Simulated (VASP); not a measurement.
# VSe (Pm-3m) in VASP: single point with r2SCAN+U

Aim: the single point of VSe with r2SCAN+U.

Program: VASP 6.6.1. These are calculated values, not measurements. Logs are shortened: lines on timing, memory, paths and dates and some standing lists are left out, and cuts for length are marked.

## (1) The cell of the first run

It takes space group Pm-3m (No. 221, cubic). The conventional cell has a = 3.320 Å, b = 3.320 Å, c = 3.320 Å, α = 90.00°, β = 90.00°, γ = 90.00°. Within 3.8 Å of V (site symmetry m-3m) lie 8 Se at 2.87 Å and 6 V at 3.32 Å. Se (site symmetry m-3m) has 8 V at 2.87 Å and 6 Se at 3.32 Å within 3.8 Å.

## (2) Single point, r2SCAN+U, collinear spin, ferrimagnetic start

Input file POSCAR:

```
VSe
1.0
    3.3195141700      0.0000000000      0.0000000000
    0.0000000000      3.3195141700      0.0000000000
    0.0000000000      0.0000000000      3.3195141700
V Se
1 1
Direct
    0.0000000000      0.0000000000      0.0000000000
    0.5000000000      0.5000000000      0.5000000000
```

Input file INCAR.step1:

```
SYSTEM = VSe
  PREC = Accurate
  ENCUT = 550
  ISMEAR = 0
  SIGMA = 0.05
  LREAL = .False.
  LASPH = .True.
  NELM = 200
  ISPIN = 2
  MAGMOM = 3.19 -0.28
  LMAXMIX = 4
  LDAU = .True.
  LDAUTYPE = 2
  LDAUL = 2 -1
  LDAUU = 2 0
  LDAUJ = 0 0
  NBANDS = 20
  GGA = PE
  ALGO = Normal
  EDIFF = 1E-5
  LWAVE = .True.
  LCHARG = .False.
  GGA_COMPAT = .False.
```

Input file INCAR.step2:

```
SYSTEM = VSe
  PREC = Accurate
  ENCUT = 550
  EDIFF = 1E-6
  ISMEAR = 0
  SIGMA = 0.05
  LREAL = .False.
  LASPH = .True.
  NELM = 200
  ALGO = Normal
  ISIF = 2
  LWAVE = .False.
  LCHARG = .False.
  ISPIN = 2
  MAGMOM = 3.19 -0.28
  LORBIT = 11
  LMAXMIX = 4
  LDAU = .True.
  LDAUTYPE = 2
  LDAUL = 2 -1
  LDAUU = 2 0
  LDAUJ = 0 0
  LDAUPRINT = 1
  METAGGA = R2SCAN
  LMIXTAU = .True.
  NBANDS = 20
  ISTART = 1
  GGA_COMPAT = .False.
```

Input file KPOINTS:

```
regular mesh
0
Gamma
  6 6 6
  0 0 0
```

Potentials or basis: VASP PAW PBE potentials, release 64 (V_sv, Se).

On the command line:

```bash
> cat potpaw_PBE.64/V_sv/POTCAR potpaw_PBE.64/Se/POTCAR > POTCAR
> cp INCAR.step1 INCAR
> mpirun -np 1 vasp_std > vasp.out
> cp INCAR.step2 INCAR
> mpirun -np 1 vasp_std > vasp.out
```

OUTCAR:

```text
SYSTEM = VSe
   PREC = Accurate
   ENCUT = 550
   EDIFF = 1E-6
   ISMEAR = 0
   LREAL = .False.
   LASPH = .True.
   NELM = 200
   ISIF = 2
   ISPIN = 2
   LORBIT = 11
   METAGGA = R2SCAN
   ISTART = 1

 ion  position               nearest neighbor table
   1  0.000  0.000  0.000-
   2  0.500  0.500  0.500-

  LATTYP: Found a simple cubic cell.
 ALAT       =     3.3195141700

  Lattice vectors:

 A1 = (   3.3195141700,   0.0000000000,   0.0000000000)
 A2 = (   0.0000000000,   3.3195141700,   0.0000000000)
 A3 = (   0.0000000000,   0.0000000000,   3.3195141700)

Analysis of symmetry for initial positions (statically):
=====================================================================
 Subroutine PRICEL returns:
 Original cell was already a primitive cell.

 Routine SETGRP: Setting up the symmetry group for a
 simple cubic supercell.

 Subroutine GETGRP returns: Found 48 space group operations
 (whereof 48 operations were pure point group operations)
 out of a pool of 48 trial point group operations.

The static configuration has the point symmetry O_h .

Analysis of symmetry for dynamics (positions and initial velocities):
=====================================================================
 Subroutine PRICEL returns:
 Original cell was already a primitive cell.

 Routine SETGRP: Setting up the symmetry group for a
 simple cubic supercell.

 Subroutine GETGRP returns: Found 48 space group operations
 (whereof 48 operations were pure point group operations)
 out of a pool of 48 trial point group operations.

The dynamic configuration has the point symmetry O_h .

Analysis of structural, dynamic, and magnetic symmetry:
=====================================================================
 Subroutine PRICEL returns:
 Original cell was already a primitive cell.

 Routine SETGRP: Setting up the symmetry group for a
 simple cubic supercell.

 Subroutine GETGRP returns: Found 48 space group operations
 (whereof 48 operations were pure point group operations)
 out of a pool of 48 trial point group operations.

The overall configuration has the point symmetry O_h .

 Subroutine INISYM returns: Found 48 space group operations
 (whereof 48 operations are pure point group operations),
 and found     1 'primitive' translations

----------------------------------------------------------------------------------------

                                     Primitive cell

  volume of cell :      36.5783

  direct lattice vectors                    reciprocal lattice vectors
     3.319514170  0.000000000  0.000000000     0.301248902  0.000000000  0.000000000
     0.000000000  3.319514170  0.000000000     0.000000000  0.301248902  0.000000000
     0.000000000  0.000000000  3.319514170     0.000000000  0.000000000  0.301248902

  length of vectors
     3.319514170  3.319514170  3.319514170     0.301248902  0.301248902  0.301248902

  position of ions in fractional coordinates (direct lattice)
     0.000000000  0.000000000  0.000000000
     0.500000000  0.500000000  0.500000000

  ion indices of the primitive-cell ions
   primitive index   ion index
                 1           1
                 2           2

----------------------------------------------------------------------------------------

 KPOINTS: regular mesh

Automatic generation of k-mesh.
 Grid dimensions read from file:
 generate k-points for:    6    6    6

 Generating k-lattice:

  Cartesian coordinates                     Fractional coordinates (reciprocal lattice)
     0.050208150  0.000000000  0.000000000     0.166666667  0.000000000  0.000000000
     0.000000000  0.050208150  0.000000000     0.000000000  0.166666667  0.000000000
     0.000000000  0.000000000  0.050208150     0.000000000  0.000000000  0.166666667
[... 65 lines left out ...]
   EMIN   =  10.00;   EMAX   =-10.00  energy-range for DOS
   EFERMI =   0.00;   METHOD = LEGACY
   ISMEAR =     0;   SIGMA  =   0.05  broadening in eV -4-tet -1-fermi 0-gaus
   EFERMI_NEDOS =   21; number of points for ismear=-14 and -15
   IALGO  =     38    algorithm
   IMIX   =      4    mixing-type and parameters
     AMIX     =   0.40;   BMIX     =  1.00
     AMIX_MAG =   1.60;   BMIX_MAG =  1.00
  volume/ion in A,a.u.               =      18.29       123.42
  Fermi-wavevector in a.u.,A,eV,Ry     =   1.315987  2.486854 23.562856  1.731821
  Thomas-Fermi vector in A             =   2.446131
   LORBIT       =     11    0 simple, 1 ext, 2 COOP (PROOUT), +10 PAW based schemes
 LDA+U is selected, type is set to LDAUTYPE =  2
   angular momentum for each species LDAUL =     2   -1
   U (eV)           for each species LDAUU =   2.0  0.0
   J (eV)           for each species LDAUJ =   0.0  0.0
   METAGGA = R2SCAN    functional components
   LHFCALC =     F    Hartree Fock is set to
   AEXX    =    0.0000 exact exchange contribution
   IVDW    =     0    specifies the selected vdW correction
   LEPSILON=     F    determine dielectric tensor
   LRPA    =     F    only Hartree local field effects (RPA)
 spin polarized calculation
 Gauss-broadening in eV      SIGMA  =   0.05
  energy-cutoff  :      550.00
  volume of cell :       36.58
 maximum number of plane-waves:      1108
 NGX is ok and might be reduce to    28
   NGX = 13   NGY = 13   NGZ = 13

atom =   1  type =  1  l = 2

 onsite density matrix

spin component  1

  0.7032 -0.0000  0.0000 -0.0000  0.0000
 -0.0000  0.7032 -0.0000 -0.0000 -0.0000
  0.0000 -0.0000  0.4100 -0.0000 -0.0000
 -0.0000 -0.0000 -0.0000  0.7032 -0.0000
  0.0000 -0.0000 -0.0000 -0.0000  0.4100

spin component  2

  0.0426 -0.0000  0.0000 -0.0000 -0.0000
 -0.0000  0.0426 -0.0000  0.0000 -0.0000
  0.0000 -0.0000  0.0085  0.0000 -0.0000
 -0.0000  0.0000  0.0000  0.0426 -0.0000
 -0.0000 -0.0000 -0.0000 -0.0000  0.0085

 occupancies and eigenvectors

  o =  0.0085  v =  0.0000  0.0000  0.0000  0.0000  0.0000  0.0000  0.0000  0.0123  0.0000  0.9999      0.0000  0.0000  0.0000  0.0000  0.0000  0.0000  0.0000  0.0000  0.0000  0.0000
  o =  0.0085  v =  0.0000  0.0000  0.0000  0.0000  0.0000 -0.0000 -0.0000  0.9999 -0.0000 -0.0123      0.0000  0.0000  0.0000  0.0000  0.0000  0.0000  0.0000  0.0000  0.0000  0.0000
  o =  0.0426  v =  0.0000  0.0000  0.0000  0.0000  0.0000 -0.0000  0.0009 -0.0000 -1.0000  0.0000      0.0000  0.0000  0.0000  0.0000  0.0000  0.0000  0.0000  0.0000  0.0000  0.0000
  o =  0.0426  v =  0.0000  0.0000  0.0000  0.0000  0.0000  0.0000  1.0000  0.0000  0.0009 -0.0000      0.0000  0.0000  0.0000  0.0000  0.0000  0.0000  0.0000  0.0000  0.0000  0.0000
  o =  0.0426  v =  0.0000  0.0000  0.0000  0.0000  0.0000  1.0000 -0.0000  0.0000 -0.0000 -0.0000      0.0000  0.0000  0.0000  0.0000  0.0000  0.0000  0.0000  0.0000  0.0000  0.0000
  o =  0.4100  v =  0.0000 -0.0000 -0.9886 -0.0000 -0.1506  0.0000  0.0000  0.0000  0.0000  0.0000      0.0000  0.0000  0.0000  0.0000  0.0000  0.0000  0.0000  0.0000  0.0000  0.0000
  o =  0.4100  v =  0.0000 -0.0000  0.1506  0.0000 -0.9886  0.0000  0.0000  0.0000  0.0000  0.0000      0.0000  0.0000  0.0000  0.0000  0.0000  0.0000  0.0000  0.0000  0.0000  0.0000
  o =  0.7032  v =  0.0000 -0.4737  0.0000 -0.8807  0.0000  0.0000  0.0000  0.0000  0.0000  0.0000      0.0000  0.0000  0.0000  0.0000  0.0000  0.0000  0.0000  0.0000  0.0000  0.0000
  o =  0.7032  v =  0.0000 -0.8807 -0.0000  0.4737  0.0000  0.0000  0.0000  0.0000  0.0000  0.0000      0.0000  0.0000  0.0000  0.0000  0.0000  0.0000  0.0000  0.0000  0.0000  0.0000
  o =  0.7032  v =  1.0000  0.0000  0.0000  0.0000  0.0000  0.0000  0.0000  0.0000  0.0000  0.0000      0.0000  0.0000  0.0000  0.0000  0.0000  0.0000  0.0000  0.0000  0.0000  0.0000

 number of electron      18.9999991 magnetization       3.0000013

 Free energy of the ion-electron system (eV)
  ---------------------------------------------------
  ext. energy  EPLUGINS =         0.00000000
  ---------------------------------------------------
  free energy    TOTEN  =       -27.80065450 eV

  energy without entropy =      -27.80014664  energy(sigma->0) =      -27.80040057

 E-fermi :   7.2997     XC(G=0): -11.6442

 val. band max:        7.2657911935   @ k =   0.1667   0.0000   0.0000
 cond. band min:       7.3921778294   @ k =   0.3333   0.0000   0.0000
 fundamental gap:      0.1263866359
 Fermi energy:         7.2996755757

 spin component 1

 k-point     1 :       0.0000    0.0000    0.0000
  band No.  band energies     occupation
      1     -60.7335      1.00000
      2     -33.5015      1.00000
      3     -33.5015      1.00000
      4     -33.5015      1.00000
      5      -8.2689      1.00000
      6       5.2487      1.00000
[... 436 lines left out ...]
      6       1.4037      1.00000
[... 12 lines left out ...]
     19      28.0005      0.00000
     20      28.0005      0.00000
 Fermi energy:         7.2996755757

 spin component 2

 k-point     1 :       0.0000    0.0000    0.0000
  band No.  band energies     occupation
      1     -57.1806      1.00000
      2     -29.9191      1.00000
      3     -29.9191      1.00000
      4     -29.9191      1.00000
      5      -8.5521      1.00000
      6       5.4820      1.00000
[... 449 lines left out ...]
     19      28.2868      0.00000
     20      28.6579      0.00000

------------------------ aborting loop because EDIFF is reached ----------------------------------------

  FORCE on cell =-STRESS in cart. coord.  units (eV):
  Direction    XX          YY          ZZ          XY          YZ          ZX
  --------------------------------------------------------------------------------------
  -------------------------------------------------------------------------------------
  Total       -0.5206409     -0.5206409     -0.5206409      0.0000000      0.0000000      0.0000000
  in kB      -22.8047490    -22.8047490    -22.8047490      0.0000000      0.0000000      0.0000000
  external PRESSURE =     -22.8047490 kB  Pullay stress =       0.0000000 kB

 VOLUME and BASIS-vectors are now :
 -----------------------------------------------------------------------------
  energy-cutoff  :      550.00
  volume of cell :       36.58
      direct lattice vectors                 reciprocal lattice vectors
     3.319514170  0.000000000  0.000000000     0.301248902  0.000000000  0.000000000
     0.000000000  3.319514170  0.000000000     0.000000000  0.301248902  0.000000000
     0.000000000  0.000000000  3.319514170     0.000000000  0.000000000  0.301248902

 POSITION                                       TOTAL-FORCE (eV/Angst)
 -----------------------------------------------------------------------------------
      0.00000      0.00000      0.00000         0.000000      0.000000      0.000000
      1.65976      1.65976      1.65976         0.000000      0.000000      0.000000
 -----------------------------------------------------------------------------------
    total drift:                               -0.000000      0.000000     -0.000000

  FREE ENERGIE OF THE ION-ELECTRON SYSTEM (eV)
  ---------------------------------------------------
  free  energy   TOTEN  =       -27.8006544966 eV

  energy  without entropy=      -27.8001466396  energy(sigma->0) =      -27.80040057

 total charge

# of ion       s       p       d       tot
------------------------------------------
    1        2.145   6.087   3.055  11.286
    2        1.486   2.352   0.051   3.888
--------------------------------------------------
tot          3.630   8.438   3.106  15.175

 magnetization (x)

# of ion       s       p       d       tot
------------------------------------------
    1        0.058   0.043   2.771   2.872
    2        0.020  -0.373   0.032  -0.321
--------------------------------------------------
tot          0.078  -0.330   2.803   2.551
```

It took 2.1 min on 1 thread of Intel Xeon (Emerald Rapids), shared host; peak memory 0.2 GiB.

What came out:

```
Free energy                                           : -27.8007 eV
Pressure                                              : -2.3 GPa
Band gap on the k mesh                                : zero (filled and empty bands overlap)
Net moment                                            : 3.00 μB per cell
Site moments                                          : V +2.87; Se -0.32 μB
Valence electrons inside the program's atomic spheres : V 11.29; Se 3.89
```

Eigenvalues of the final occupation matrices:
```
    site  spin  trace               eigenvalues
site 1 d     1   2.93  0.41 0.41 0.70 0.70 0.70
site 1 d     2   0.14  0.01 0.01 0.04 0.04 0.04
```

Caveat: the PAW data sets were made with another functional, which shifts forces and pressure a little. The state reached can hang on the start; a lower one may exist.

The gap in the log of VASP goes by the Fermi energy; the results here count the filled bands.